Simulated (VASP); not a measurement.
Consider the following.

```yaml
crystal:
  lattice:
    - [4.04742, 0.00000, 0.00000]
    - [0.00000, 4.04742, 0.00000]
    - [0.00000, 0.00000, 4.04742]
  atoms:
    - { symbol: K, position: [0.98942, 0.01768, 0.97751] }
    - { symbol: Zn, position: [0.50052, 0.47942, 0.52317] }
    - { symbol: F, position: [0.01012, 0.51176, 0.48916] }
    - { symbol: F, position: [0.48572, 0.99792, 0.49457] }
    - { symbol: F, position: [0.51422, 0.49321, 0.01559] }
```

These are PBE GGA, VASP's PBE PAW potentials (set 64) (plane waves; VASP) values and carry that method's errors. Numerical set-up: 400 eV cut-off, 4×4×4 Γ-centred mesh, Gaussian smearing of 0.010 eV, potentials K_sv Zn F.

At this cut-off the stress carries a Pulay error, which pulls relaxed volumes low.

Task: Give the force on each atom (eV/Å).

Result: 
| atom | Fx | Fy | Fz |
|---|---|---|---|
| K1 | 0.106 | -0.238 | 0.275 |
| Zn2 | 0.237 | 0.743 | -0.402 |
| F3 | -0.470 | -0.067 | 0.180 |
| F4 | 0.155 | -0.497 | 0.132 |
| F5 | -0.029 | 0.060 | -0.185 |

Task: Give the stress tensor in GPa (positive for a compressed cell).

Result: 
```
-3.01  -0.14   0.15
-0.14  -2.35   0.03
 0.15   0.03  -3.28
```
The pressure is its mean diagonal, -2.88 GPa.

The structure comes from a computed database's KZnF3 entry; how it stands against other phases isn't given here. The cell was not relaxed at this level, atoms are displaced from their ideal sites.
